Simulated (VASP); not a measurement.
Level of theory: PBEsol GGA, VASP's PBE PAW potentials (set 64) (plane waves; VASP 6.6.1).

VASP ran on this input.

**INCAR**
```
SYSTEM = CaC6
PREC = Accurate; ENCUT = 520; LREAL = .False.
LASPH = .True.; ICHARG = 11
EDIFF = 1E-7; NELM = 100; ALGO = Normal
ISMEAR = 0; SIGMA = 0.05
GGA = PS
LWAVE = .False.; LCHARG = .False.; LORBIT = 11
```

### KPOINTS
```
k-points along high-symmetry lines
12
Line-mode
Reciprocal
  0.000000   0.000000   0.000000 ! GAMMA
 -0.500000  -0.500000  -0.500000 ! T

 -0.500000  -0.500000  -0.500000 ! T
 -0.500000  -0.217621  -0.782379 ! H_2

 -0.217621   0.217621  -0.500000 ! H_0
  0.000000   0.000000  -0.500000 ! L

  0.000000   0.000000  -0.500000 ! L
  0.000000   0.000000   0.000000 ! GAMMA

  0.000000   0.000000   0.000000 ! GAMMA
  0.000000   0.358811  -0.358811 ! S_0

 -0.358811   0.000000  -0.641189 ! S_2
 -0.500000   0.000000  -0.500000 ! F

 -0.500000   0.000000  -0.500000 ! F
  0.000000   0.000000   0.000000 ! GAMMA
```

**POSCAR**
```
CaC6
9.2283030
  0.5000000180  -0.2345383541  -0.0022585942
  0.5000000180   0.2345383541  -0.0022585942
  0.3917522296   0.0000000000   0.3892859601
Ca C
1 6
Cartesian
  0.0000000000   0.0000000000   0.0000000000
  0.6958761328   0.1562896288   0.1923843858
  0.6598095228  -0.0781448144   0.3228414133
  0.7319427427  -0.0781448144   0.0619273583
  0.6958761328  -0.1562896288   0.1923843858
  0.7319427427   0.0781448144   0.0619273583
  0.6598095228   0.0781448144   0.3228414133
```

POTCAR, in this order: Ca_sv C (PBE.64 set). Program: vasp_std. Read from the step before: CHGCAR.

The resulting files:

**OSZICAR**
```
       N       E                     dE             d eps       ncg     rms          rms(c)
DAV:   1     0.224498323847E+03    0.22450E+03   -0.17212E+04  3528   0.155E+03
DAV:   2    -0.422272091214E+02   -0.26673E+03   -0.25738E+03  4623   0.354E+02
DAV:   3    -0.595627252879E+02   -0.17336E+02   -0.16844E+02  4927   0.843E+01
DAV:   4    -0.601991142627E+02   -0.63639E+00   -0.63465E+00  5533   0.146E+01
DAV:   5    -0.602129736195E+02   -0.13859E-01   -0.13857E-01  4732   0.197E+00
DAV:   6    -0.602134577923E+02   -0.48417E-03   -0.48415E-03  4952   0.311E-01
DAV:   7    -0.602134693210E+02   -0.11529E-04   -0.11528E-04  5140   0.464E-02
DAV:   8    -0.602134695297E+02   -0.20869E-06   -0.20815E-06  4765   0.663E-03
DAV:   9    -0.602134695343E+02   -0.46455E-08   -0.51137E-08  3027   0.106E-03
   1 F= -.60213470E+02 E0= -.60212877E+02  d E =-.118529E-02
```

**OUTCAR**
```
 val. band max:        5.5896764192   @ k =   0.0000   0.0000  -0.1364

 cond. band min:       5.6334441827   @ k =   0.0000   0.0979  -0.0979



 k-point     1 :       0.0000    0.0000    0.0000
  band No.  band energies     occupation
      1     -35.0305      2.00000
      2     -16.3524      2.00000
      3     -16.1788      2.00000
      4     -16.1788      2.00000
      5     -14.2458      2.00000
      6      -7.5296      2.00000
      7      -7.5296      2.00000
      8      -7.3081      2.00000
      9      -7.3081      2.00000
     10      -5.2588      2.00000
     11      -5.2487      2.00000
     12      -2.3056      2.00000
     13       2.1138      2.00000
     14       2.1138      2.00000
     15       3.9575      2.00000
     16       3.9575      2.00000
     17       4.5687      2.00000
     18       4.5687      2.00000
     19       5.2029      2.00000
     20       9.5799      0.00000
     21       9.5801      0.00000

 k-point     2 :      -0.0455   -0.0455   -0.0455
  band No.  band energies     occupation
      1     -35.0304      2.00000
      2     -16.3612      2.00000
      3     -16.1790      2.00000
      4     -16.1790      2.00000
      5     -14.2318      2.00000
      6      -7.5275      2.00000
      7      -7.5275      2.00000
      8      -7.3090      2.00000
      9      -7.3090      2.00000
     10      -5.2738      2.00000
     11      -5.2367      2.00000
     12      -2.3267      2.00000
     13       2.1142      2.00000
     14       2.1142      2.00000
     15       3.9699      2.00000
     16       3.9699      2.00000
     17       4.5474      2.00000
     18       4.5474      2.00000
     19       5.2385      2.00000
     20       9.6019      0.00000
     21       9.6019      0.00000

 k-point     3 :      -0.0909   -0.0909   -0.0909
  band No.  band energies     occupation
      1     -35.0304      2.00000
      2     -16.3863      2.00000
      3     -16.1796      2.00000
      4     -16.1796      2.00000
...
```

The density is held fixed in this step, so its total energy and stress have no physical meaning.

The compound is a metal: the "val. band max" and "cond. band min" lines only give the highest filled and lowest empty levels among the k-points on the path, not the edges of a gap. The filling is also set from these k-points alone, so the Fermi level should be taken from a run on a uniform mesh.

The compound is CaC6 in the sg166 structure. It was relaxed first.
